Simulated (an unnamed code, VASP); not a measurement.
# Cross-check of SnS (honeycomb SnS monolayer) between VASP and the unnamed code, part 2 of 2

Wanted: the spread between two codes on one cell, functional and k mesh. Of the first pair: The structure shown is the start of the unnamed-code relaxation below; VASP solves that cell, so the two are compared at the walk's first step.

VASP 6.6.1 and the unnamed code.

So far: Starting point; the unnamed code: relaxation, PBE with D3(BJ); VASP: single point, PBE with D3(BJ), start cell, pair 1.

## (3) VASP: single point, PBE with D3(BJ), start cell, pair 1 (continued)

Level of this step: PBE with D3(BJ); plane waves and PAW (S, Sn_d) (VASP).

Numbers of over 12 decimals in the logs are rounded to 6 here.

From OUTCAR (step 3):

```text
ion  position               nearest neighbor table
   1  0.667  0.333  0.337-   2 2.61   2 2.61   2 2.61
   2  0.333  0.667  0.391-   1 2.61   1 2.61   1 2.61

  LATTYP: Found a hexagonal cell.
 ALAT       =     3.7500000000
 C/A-ratio  =     7.1253333333

 Subroutine GETGRP returns: Found  6 space group operations
 (whereof  6 operations were pure point group operations)

The static configuration has the point symmetry C_3v.

 Found     19 irreducible k-points:

   k-points           NKPTS =     19   k-points in BZ     NKDIM =     19   number of bands    NBANDS=     16

   dimension x,y,z NGX =    24 NGY =   24 NGZ =  180
   dimension x,y,z NGXF=    48 NGYF=   48 NGZF=  360

   ENCUT  =  400.0 eV  29.40 Ry    5.42 a.u.   6.12  6.12 43.57*2*pi/ulx,y,z

   NELECT =      20.0000    total number of electrons

 k-points in reciprocal lattice and weights: Automatic mesh
   0.00000000  0.00000000  0.00000000       0.007
   0.08333333 -0.00000000  0.00000000       0.042
   0.16666667 -0.00000000  0.00000000       0.042
   0.25000000  0.00000000  0.00000000       0.042
   0.33333333  0.00000000  0.00000000       0.042
   0.41666667 -0.00000000  0.00000000       0.042
   0.50000000  0.00000000  0.00000000       0.021
   0.08333333  0.08333333  0.00000000       0.042
   0.16666667  0.08333333  0.00000000       0.083
[...]
0.33333333  0.25000000  0.00000000       0.083
   0.33333333  0.33333333  0.00000000       0.014

 dipolmoment           0.000000      0.000000     -0.075827 electrons x Angstroem

 average (electrostatic) potential at core
       1 -94.8334       2-110.2837

 E-fermi :  -3.2291

 k-point     1 :       0.0000    0.0000    0.0000
  band No.  band energies     occupation
    ...
      6     -16.9592      2.00000
      7      -9.9682      2.00000
      8      -4.8940      2.00000
      9      -4.8940      2.00000
     10      -4.6662      2.00000
     11      -1.6596      0.00000
     12       0.8334      0.00000
     13       1.0556      0.00000
     14       1.0556      0.00000
     15       1.4743      0.00000
    ...

 k-point     2 :       0.0833   -0.0000    0.0000
  band No.  band energies     occupation
    ...
      6     -16.8953      2.00000
      7      -9.9389      2.00000
      8      -5.3198      2.00000
      9      -4.9800      2.00000
     10      -4.5954      2.00000
     11      -1.3383      0.00000
     12       0.6657      0.00000
     13       0.9569      0.00000
     14       1.1156      0.00000
     15       1.5776      0.00000
    ...

 k-point     3 :       0.1667   -0.0000    0.0000
  band No.  band energies     occupation
    ...
      6     -16.7112      2.00000
      7      -9.8801      2.00000
      8      -6.1139      2.00000
      9      -5.1991      2.00000
     10      -4.4935      2.00000
     11      -1.0004      0.00000
     12       0.1440      0.00000
     13       1.2180      0.00000
     14       1.2958      0.00000
     15       1.8813      0.00000
    ...

 Edisp (eV)   -0.34065

  Total      -0.22676    -0.22676    -0.01253     0.00000     0.00000     0.00000
  in kB      -1.11645    -1.11645    -0.06170     0.00000     0.00000     0.00000
  external pressure =       -0.76 kB  Pullay stress =        0.00 kB

  energy-cutoff  :      400.00
  volume of cell :      325.41
      direct lattice vectors                 reciprocal lattice vectors
     3.750000000  0.000000000  0.000000000     0.266666667  0.153960084  0.000000000
    -1.875000000  3.247595000  0.000000000     0.000000000  0.307920169  0.000000000
     0.000000000  0.000000000 26.720000000     0.000000000  0.000000000  0.037425150

 POSITION                                       TOTAL-FORCE (eV/Angst)
 -----------------------------------------------------------------------------------
      1.87500      1.08253      9.00000         0.000000      0.000000     -0.002813
      0.00000      2.16506     10.46000        -0.000000      0.000000      0.002813
 -----------------------------------------------------------------------------------
    total drift:                                0.000000     -0.000534     -0.000703

  FREE ENERGIE OF THE ION-ELECTRON SYSTEM (eV)
  ---------------------------------------------------
  free  energy   TOTEN  =        -8.9627376512 eV

  energy  without entropy=       -8.9627376511  energy(sigma->0) =       -8.96273765

 vacuum level on the upper side and lower side of the slab         1.124         2.250

 total charge
# of ion       s       p       d       tot
------------------------------------------
    1        1.363   2.314   0.000   3.677
    2        1.299   0.859   9.996  12.154
--------------------------------------------------
tot          2.662   3.173   9.996  15.830

[... 3 further parts left out ...]
```

## (4) Comparison

Known differences besides the potentials themselves: the unnamed code cuts the interaction across the vacuum, VASP repeats the sheet with a dipole correction (LDIPOL); the cutoff is 420 eV in the unnamed code and 400 eV in VASP. Total energies have different zeros and are not compared.

The largest component of a force difference here is 19 meV/Å. Where the cell holds vacuum, a pressure given here is an average over it and none of the material.

## (5) the unnamed code: relaxation, PBE with D3(BJ)

This run makes the geometry at which the two programs are then compared.

The structure compared here is the end of the unnamed-code relaxation.

This is the run of step 2 again, met here at its other cell.

## (6) VASP: single point, PBE with D3(BJ), relaxed cell, pair 2

The same cell, functional, mesh and smearing now go to VASP, with its own data sets.

The input, INCAR:

```
SYSTEM = SnS
PREC = Accurate
ENCUT = 400
EDIFF = 1E-06
NELM = 120
ISMEAR = -1
SIGMA = 0.05
LREAL = .FALSE.
ALGO = Normal
GGA = PE
IVDW = 12
NBANDS = 16
LORBIT = 11
LWAVE = .FALSE.
LCHARG = .FALSE.
ISIF = 2
LDIPOL = .TRUE.
IDIPOL = 3
DIPOL = 0.5 0.5 0.364
LVHAR = .TRUE.
LASPH = .TRUE.
GGA_COMPAT = .FALSE.
EFERMI = MIDGAP
NELMDL = -8
```

The input, POSCAR:

```
SnS
1.0
    3.7161194549      0.0000000000      0.0000000000
   -1.8580597275      3.2182538515      0.0000000000
    0.0000000000      0.0000000000     26.7200000027
S Sn
1 1
Direct
    0.6666666667      0.3333333333      0.3366098971
    0.3333333333      0.6666666667      0.3916835160
```

The input, KPOINTS:

```
Automatic mesh
0
Gamma
12 12 1
0 0 0
```

PAW data sets: S and Sn_d (PBE family, release 64).

Started as:

```sh
$ mpirun -np 1 vasp_std
```

What it wrote:

```text
[... set-up lines as in an earlier step ...]
 entering main loop
       N       E                     dE             d eps       ncg     rms          rms(c)
DAV:   1     0.108724583456E+03    0.10872E+03   -0.76967E+03   760   0.761E+02
DAV:   2     0.415925475269E+01   -0.10457E+03   -0.10285E+03   760   0.196E+02
DAV:   3    -0.866440705088E+01   -0.12824E+02   -0.12742E+02   760   0.738E+01
DAV:   4    -0.901517405298E+01   -0.35077E+00   -0.35041E+00   832   0.158E+01
[...]
DAV:  23    -0.861907767623E+01   -0.12143E-05   -0.12342E-08   592   0.500E-04    0.499E-04
DAV:  24    -0.861907964186E+01   -0.19656E-05   -0.72627E-08   496   0.570E-04    0.219E-04
DAV:  25    -0.861907977398E+01   -0.13212E-06   -0.14062E-09   680   0.251E-04
   1 F= -.89649104E+01 E0= -.89649104E+01  d E =-.388601E-10
```

OUTCAR, selected parts (step 6):

```text
 Edisp (eV)   -0.34583

  Total      -0.02733    -0.02733     0.01087     0.00000     0.00000     0.00000
  in kB      -0.13705    -0.13705     0.05450     0.00000     0.00000     0.00000
  external pressure =       -0.07 kB  Pullay stress =        0.00 kB

 POSITION                                       TOTAL-FORCE (eV/Angst)
 -----------------------------------------------------------------------------------
      1.85806      1.07275      8.99422         0.000000      0.000000     -0.019605
     -0.00000      2.14550     10.46578        -0.000000     -0.000000      0.019605
 -----------------------------------------------------------------------------------
    total drift:                                0.000000      0.000000      0.000350

  FREE ENERGIE OF THE ION-ELECTRON SYSTEM (eV)
  ---------------------------------------------------
  free  energy   TOTEN  =        -8.9649103819 eV

  energy  without entropy=       -8.9649103819  energy(sigma->0) =       -8.96491038

[... 1 part as in an earlier step ...]

[... 2 further parts left out ...]
[key lines of the parts left out:]
E-fermi :  -3.2196
```

## (7) Comparison

Compared:

| quantity | unnamed code | VASP | difference |
| --- | --- | --- | --- |
| gap on the k mesh (eV) | 2.345 | 2.345 | 0.000 |

The largest component of a force difference here is 18 meV/Å. A gap on the mesh is an upper bound, since the band edges may lie between its points. Where the cell holds vacuum, a pressure given here is an average over it and none of the material.

## (8) Outcome

```json
{
  "r.m.s. force difference (single point, PBE with D3(BJ), start cell, pair 1)": "11 meV/Å",
  "difference in gap on the k mesh (single point, PBE with D3(BJ), relaxed cell, pair 2)": "2.4e-4 eV",
  "r.m.s. force difference (single point, PBE with D3(BJ), relaxed cell, pair 2)": "11 meV/Å"
}
```

In words: The r.m.s. force difference is 11 meV/Å (single point, PBE with D3(BJ), start cell, pair 1), within the 12 meV/Å picked in this series as the mark of a large difference. How closely two codes agree says nothing of how well the functional describes the real material.

[Lines on the potential files, build, host, timing and source positions are cut from VASP's logs without a mark.]

[Logs are printed without paths, hosts, clocks, repeated set-up lines and the standing remarks that a program may print on its own settings, such as how far it seeks lower states.]

[Hosts, paths, dates, database ids (printed as entryN), source tags and the programs' standing remarks are cut or masked in the printed files.]

[VASP runs that did not converge can be left out without a line of their own.]
